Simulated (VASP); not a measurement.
Calculation: LDA (Ceperley-Alder, Perdew-Zunger), VASP's LDA PAW potentials (set 64) (plane waves; VASP).

A VASP calculation is set up with these files.

KPOINTS:
```
Automatic mesh
0
Gamma
12 12 1
0 0 0
```

INCAR:
```
SYSTEM=ZrSe2 monolayer
PREC=Normal; ENCUT=400; LREAL=.FALSE.
LASPH=.TRUE.
EDIFF=1E-5; NELM=100; NELMIN=4
ALGO=Normal; LMAXMIX=4
ISMEAR=0; SIGMA=0.05
IBRION=2; NSW=50; ISIF=4
EDIFFG=-0.03
LWAVE=.TRUE.; LCHARG=.FALSE.
```

### POSCAR
```
ZrSe2 monolayer
1.0
  3.6953760857   0.0000000000   0.0000000000
 -1.8476880428   3.2002897810   0.0000000000
  0.0000000000   0.0000000000  18.4834871127
Se Zr
2 1
Cartesian
  1.8476898906   1.0667621936   7.7290734545
 -0.0000018477   2.1335275874  10.7544136582
  0.0000000000   0.0000000000   9.2417435564
```

POTCAR, in this order: Se Zr_sv (LDA.64 set). Program: vasp_std.

What VASP printed:

File OUTCAR:
```
 ion  position               nearest neighbor table
   1  0.667  0.333  0.418-   3 2.62   3 2.62   3 2.62
   2  0.333  0.667  0.582-   3 2.62   3 2.62   3 2.62
   3  0.000  0.000  0.500-   1 2.62   2 2.62   1 2.62   2 2.62   1 2.62   2 2.62
  LATTYP: Found a hexagonal cell.
 ALAT       =     3.6953760857
 C/A-ratio  =     5.0017878246
 Subroutine PRICEL returns:
 Original cell was already a primitive cell.
 Subroutine GETGRP returns: Found 12 space group operations
The static configuration has the point symmetry D_3d.
The dynamic configuration has the point symmetry D_3d.
 Subroutine INISYM returns: Found 12 space group operations
 Subroutine IBZKPT returns following result:
 Found     19 irreducible k-points:

 Following reciprocal coordinates:
            Coordinates               Weight
  0.000000  0.000000  0.000000      1.000000
  0.083333  0.000000  0.000000      6.000000
  0.166667  0.000000  0.000000      6.000000
  0.250000  0.000000  0.000000      6.000000
  0.333333 -0.000000  0.000000      6.000000
  0.416667  0.000000  0.000000      6.000000
  0.500000  0.000000  0.000000      3.000000
  0.083333  0.083333  0.000000      6.000000
  0.166667  0.083333  0.000000     12.000000
  0.250000  0.083333  0.000000     12.000000
  0.333333  0.083333  0.000000     12.000000
  0.416667  0.083333  0.000000     12.000000
  0.166667  0.166667  0.000000      6.000000
  0.250000  0.166667  0.000000     12.000000
  0.333333  0.166667  0.000000     12.000000
  0.416667  0.166667  0.000000      6.000000
  0.250000  0.250000  0.000000      6.000000
  0.333333  0.250000  0.000000     12.000000
  0.333333  0.333333  0.000000      2.000000
   k-points           NKPTS =     19   k-points in BZ     NKDIM =     19   number of bands    NBANDS=     16
   number of dos      NEDOS =    301   number of ions     NIONS =      3
   total plane-waves  NPLWV =  29160
   dimension x,y,z NGX =    18 NGY =   18 NGZ =   90
   dimension x,y,z NGXF=    36 NGYF=   36 NGZF=  180
   ions per type =               2   1
   PREC   = normal    normal or accurate (medium, high low for compatibility)
   ISTART =      0    job   : 0-new  1-cont  2-samecut
   ICHARG =      2    charge: 1-file 2-atom 10-const
   ISPIN  =      1    spin polarized calculation?
   LNONCOLLINEAR =      F non collinear calculations
   LSORBIT =      F    spin-orbit coupling
   INIWAV =      1    electr: 0-lowe 1-rand  2-diag
   ENCUT  =  400.0 eV  29.40 Ry    5.42 a.u.   6.03  6.03 30.14*2*pi/ulx,y,z
   NELM   =    100;   NELMIN=  4; NELMDL= -5     # of ELM steps
   EDIFF  = 0.1E-04   stopping-criterion for ELM
   LREAL  =      F    real-space projection
   NLSPLINE    = F    spline interpolate recip. space projectors
   LMAXMIX     =    4 max onsite mixed and CHGCAR
   VOSKOWN=      0    Vosko Wilk Nusair interpolation
   EDIFFG = -.3E-01   stopping-criterion for IOM
   NSW    =     50    number of steps for IOM
   NBLOCK =      1;   KBLOCK =     50    inner block; outer block
   IBRION =      2    ionic relax: 0-MD 1-quasi-New 2-CG
   NFREE  =      1    steps in history (QN), initial steepest desc. (CG)
   ISIF   =      4    stress and relaxation
   ISYM   =      2    0-nonsym 1-usesym 2-fastsym
   TEIN   =    0.0    initial temperature
   TEBEG  =    0.0;   TEEND  =   0.0 temperature during run
   SMASS  =  -3.00    Nose mass-parameter (am)
   PSTRESS=    0.0 pullay stress
   NELECT =      24.0000    total number of electrons
   EFERMI =   0.00;   METHOD = LEGACY
   ISMEAR =     0;   SIGMA  =   0.05  broadening in eV -4-tet -1-fermi 0-gaus
   IALGO  =     38    algorithm
   LDIAG  =      T    sub-space diagonalisation (order eigenvalues)
   IMIX   =      4    mixing-type and parameters
     AMIX     =   0.40;   BMIX     =  1.00
...
```

OSZICAR:
```
       N       E                     dE             d eps       ncg     rms          rms(c)
DAV:   1     0.146950600483E+03    0.14695E+03   -0.10067E+04   792   0.964E+02
DAV:   2    -0.764412375056E+01   -0.15459E+03   -0.15323E+03   784   0.242E+02
DAV:   3    -0.226287981808E+02   -0.14985E+02   -0.14963E+02  1160   0.657E+01
DAV:   4    -0.228997389395E+02   -0.27094E+00   -0.27076E+00   840   0.946E+00
DAV:   5    -0.229125239300E+02   -0.12785E-01   -0.12784E-01  1016   0.144E+00    0.165E+01
DAV:   6    -0.215361947130E+02    0.13763E+01   -0.59311E+00   720   0.135E+01    0.691E+00
DAV:   7    -0.214317623040E+02    0.10443E+00   -0.56364E-01   808   0.437E+00    0.218E+00
DAV:   8    -0.214272034749E+02    0.45588E-02   -0.66858E-02   920   0.149E+00    0.480E-01
DAV:   9    -0.214252766273E+02    0.19268E-02   -0.71017E-03   840   0.665E-01    0.182E-01
DAV:  10    -0.214249930445E+02    0.28358E-03   -0.15606E-03   864   0.264E-01    0.800E-02
DAV:  11    -0.214251658938E+02   -0.17285E-03   -0.77962E-05   720   0.635E-02    0.290E-02
DAV:  12    -0.214255674411E+02   -0.40155E-03   -0.49065E-04   688   0.888E-02    0.209E-02
DAV:  13    -0.214259755776E+02   -0.40814E-03   -0.85037E-05   776   0.417E-02    0.150E-02
DAV:  14    -0.214260521637E+02   -0.76586E-04   -0.24645E-05   712   0.167E-02    0.107E-02
DAV:  15    -0.214261438038E+02   -0.91640E-04   -0.18830E-05   680   0.175E-02    0.571E-03
DAV:  16    -0.214261755700E+02   -0.31766E-04   -0.43159E-06   624   0.752E-03    0.596E-03
DAV:  17    -0.214262108932E+02   -0.35323E-04   -0.18226E-06   584   0.466E-03    0.945E-04
DAV:  18    -0.214262379512E+02   -0.27058E-04   -0.20222E-06   592   0.443E-03    0.249E-03
DAV:  19    -0.214262455144E+02   -0.75632E-05   -0.46187E-07   560   0.261E-03
   1 F= -.21426246E+02 E0= -.21426246E+02  d E =-.214262E+02
       N       E                     dE             d eps       ncg     rms          rms(c)
DAV:   1    -0.214635318747E+02   -0.37294E-01   -0.22546E+00   608   0.972E+00    0.907E-01
DAV:   2    -0.214661719583E+02   -0.26401E-02   -0.11061E-01   792   0.180E+00    0.432E-01
DAV:   3    -0.214648031302E+02    0.13688E-02   -0.51380E-03   824   0.442E-01    0.267E-01
DAV:   4    -0.214641636671E+02    0.63946E-03   -0.14053E-03   832   0.229E-01    0.596E-02
DAV:   5    -0.214641228469E+02    0.40820E-04   -0.11235E-04   928   0.624E-02    0.234E-02
DAV:   6    -0.214641597150E+02   -0.36868E-04   -0.27835E-05   584   0.349E-02    0.588E-03
DAV:   7    -0.214641999884E+02   -0.40273E-04   -0.10145E-05   560   0.142E-02    0.427E-03
DAV:   8    -0.214642718201E+02   -0.71832E-04   -0.17116E-05   632   0.156E-02    0.193E-03
DAV:   9    -0.214642945142E+02   -0.22694E-04   -0.24402E-06   624   0.661E-03    0.142E-03
DAV:  10    -0.214643079553E+02   -0.13441E-04   -0.10256E-06   512   0.396E-03    0.680E-04
DAV:  11    -0.214643152549E+02   -0.72995E-05   -0.92695E-07   536   0.300E-03
   2 F= -.21464315E+02 E0= -.21464313E+02  d E =-.380697E-01
       N       E                     dE             d eps       ncg     rms          rms(c)
DAV:   1    -0.214691939931E+02   -0.48860E-02   -0.57880E-01   608   0.491E+00    0.461E-01
DAV:   2    -0.214699286242E+02   -0.73463E-03   -0.28081E-02   792   0.907E-01    0.211E-01
DAV:   3    -0.214695739962E+02    0.35463E-03   -0.12979E-03   832   0.222E-01    0.133E-01
DAV:   4    -0.214694033904E+02    0.17061E-03   -0.38613E-04   840   0.117E-01    0.303E-02
DAV:   5    -0.214693893146E+02    0.14076E-04   -0.35163E-05   704   0.355E-02    0.118E-02
DAV:   6    -0.214694004214E+02   -0.11107E-04   -0.84835E-06   440   0.191E-02    0.334E-03
DAV:   7    -0.214694142462E+02   -0.13825E-04   -0.35545E-06   440   0.890E-03    0.226E-03
DAV:   8    -0.214694386485E+02   -0.24402E-04   -0.48440E-06   536   0.864E-03    0.101E-03
DAV:   9    -0.214694470065E+02   -0.83579E-05   -0.10932E-06   520   0.443E-03
   3 F= -.21469447E+02 E0= -.21469397E+02  d E =-.432015E-01
       N       E                     dE             d eps       ncg     rms          rms(c)
DAV:   1    -0.214694597485E+02   -0.21100E-04   -0.20622E-03   616   0.293E-01    0.279E-02
DAV:   2    -0.214694642786E+02   -0.45302E-05   -0.99466E-05   816   0.541E-02    0.123E-02
DAV:   3    -0.214694637205E+02    0.55816E-06   -0.39296E-06   344   0.130E-02    0.777E-03
DAV:   4    -0.214694643081E+02   -0.58761E-06   -0.13336E-06   328   0.863E-03
   4 F= -.21469464E+02 E0= -.21469407E+02  d E =-.432188E-01
       N       E                     dE             d eps       ncg     rms          rms(c)
DAV:   1    -0.214805099589E+02   -0.11046E-01   -0.45688E-01   608   0.503E+00    0.484E-01
DAV:   2    -0.214737718023E+02    0.67382E-02   -0.30168E-02   696   0.107E+00    0.229E-01
DAV:   3    -0.214725210519E+02    0.12508E-02   -0.21158E-03   920   0.301E-01    0.106E-01
DAV:   4    -0.214720848711E+02    0.43618E-03   -0.88172E-04   848   0.191E-01    0.325E-02
DAV:   5    -0.214721267007E+02   -0.41830E-04   -0.99505E-05   736   0.556E-02    0.155E-02
DAV:   6    -0.214721956290E+02   -0.68928E-04   -0.16112E-05   552   0.226E-02    0.816E-03
DAV:   7    -0.214723005069E+02   -0.10488E-03   -0.22440E-05   680   0.199E-02    0.426E-03
DAV:   8    -0.214724024873E+02   -0.10198E-03   -0.24989E-05   688   0.184E-02    0.400E-03
DAV:   9    -0.214724463516E+02   -0.43864E-04   -0.96910E-06   616   0.110E-02    0.100E-03
DAV:  10    -0.214724558805E+02   -0.95290E-05   -0.18828E-06   584   0.464E-03
   5 F= -.21472456E+02 E0= -.21472440E+02  d E =-.299157E-02
       N       E                     dE             d eps       ncg     rms          rms(c)
DAV:   1    -0.215172720807E+02   -0.44826E-01   -0.24063E+00   616   0.115E+01    0.110E+00
DAV:   2    -0.214824949377E+02    0.34777E-01   -0.15225E-01   696   0.242E+00    0.521E-01
DAV:   3    -0.214761142862E+02    0.63807E-02   -0.11483E-02   912   0.697E-01    0.241E-01
DAV:   4    -0.214741607696E+02    0.19535E-02   -0.44750E-03   848   0.434E-01    0.744E-02
DAV:   5    -0.214742667048E+02   -0.10594E-03   -0.50854E-04   760   0.125E-01    0.358E-02
DAV:   6    -0.214744895924E+02   -0.22289E-03   -0.91400E-05   704   0.524E-02    0.187E-02
DAV:   7    -0.214747609412E+02   -0.27135E-03   -0.98268E-05   752   0.450E-02    0.971E-03
DAV:   8    -0.214750372918E+02   -0.27635E-03   -0.10665E-04   776   0.398E-02    0.907E-03
DAV:   9    -0.214751440624E+02   -0.10677E-03   -0.44792E-05   728   0.229E-02    0.219E-03
DAV:  10    -0.214751599533E+02   -0.15891E-04   -0.39483E-06   624   0.764E-03    0.287E-03
DAV:  11    -0.214751679302E+02   -0.79769E-05   -0.47080E-06   608   0.747E-03
   6 F= -.21475168E+02 E0= -.21475168E+02  d E =-.570362E-02
```

### OUTCAR
```
------------------------ aborting loop because EDIFF is reached ----------------------------------------
  FORCE on cell =-STRESS in cart. coord.  units (eV):
  Direction    XX          YY          ZZ          XY          YZ          ZX
  --------------------------------------------------------------------------------------
  Total       -0.0208171     -0.0208171      0.0300253     -0.0000000      0.0000000     -0.0000000
  in kB       -0.1525806     -0.1525807      0.2200729     -0.0000000      0.0000000     -0.0000000
  external PRESSURE =      -0.0283628 kB  Pullay stress =       0.0000000 kB
  volume of cell :      218.59
      direct lattice vectors                 reciprocal lattice vectors
     3.712527702  0.000000000 -0.000000000     0.269358259  0.155514051  0.000000000
    -1.856263851  3.215143553  0.000000000    -0.000000000  0.311028103  0.000000000
    -0.000000000 -0.000000000 18.313096600     0.000000000 -0.000000000  0.054605730
  FREE ENERGIE OF THE ION-ELECTRON SYSTEM (eV)
  ---------------------------------------------------
  free  energy   TOTEN  =       -21.4751679302 eV

  energy  without entropy=      -21.4751673459  energy(sigma->0) =      -21.47516764

 reached required accuracy - stopping structural energy minimisation
```
(Selected blocks of OUTCAR.)

CONTCAR:
```
ZrSe2 monolayer
   1.00000000000000
     3.7125277019028169    0.0000000000048684   -0.0000000000000000
    -1.8562638508969600    3.2151435534711692    0.0000000000000000
    -0.0000000000000001   -0.0000000000000000   18.3130965995142461
  Se              Zr
     2     1
Direct
     0.6666669999999968    0.3333330000000032    0.4143677140168704
     0.3333330000000032    0.6666669999999968    0.5856322859831296
     0.0000000000000000    0.0000000000000000    0.5000000000000000
```

File OUTCAR:
```
 val. band max:       -2.1800080164   @ k =   0.0000   0.0000   0.0000

 cond. band min:      -1.9079095226   @ k =   0.5000   0.0000   0.0000


 Fermi energy:        -2.0457225025

 k-point     1 :       0.0000    0.0000    0.0000
  band No.  band energies     occupation
      1     -51.2456      2.00000
      2     -29.4850      2.00000
      3     -29.3465      2.00000
      4     -29.3465      2.00000
      5     -15.4260      2.00000
      6     -14.4517      2.00000
      7      -6.5329      2.00000
      8      -4.8407      2.00000
      9      -4.8407      2.00000
     10      -3.5255      2.00000
     11      -2.1800      1.99985
     12      -2.1800      1.99985
     13      -1.1770      0.00000
     14      -1.1770      0.00000
     15      -0.6009      0.00000
     16       2.3213      0.00000

 k-point     2 :       0.0833    0.0000    0.0000
  band No.  band energies     occupation
      1     -51.2444      2.00000
      2     -29.4811      2.00000
      3     -29.3630      2.00000
      4     -29.3500      2.00000
      5     -15.3573      2.00000
      6     -14.4498      2.00000
      7      -6.4373      2.00000
      8      -5.0816      2.00000
      9      -4.8023      2.00000
     10      -3.2986      2.00000
     11      -2.8316      2.00000
     12      -2.4809      2.00000
     13      -1.0913      0.00000
     14      -0.8513      0.00000
     15      -0.4234      0.00000
     16       1.9438      0.00000

 k-point     3 :       0.1667    0.0000    0.0000
  band No.  band energies     occupation
      1     -51.2412      2.00000
      2     -29.4704      2.00000
      3     -29.4077      2.00000
      4     -29.3595      2.00000
      5     -15.1656      2.00000
      6     -14.4431      2.00000
      7      -6.1734      2.00000
      8      -5.4726      2.00000
      9      -4.7142      2.00000
     10      -3.9334      2.00000
     11      -3.0227      2.00000
     12      -2.9260      2.00000
     13      -1.2327      0.00000
...
```

The cell is a sheet with vacuum, built from ZrSe2 (1T layered).
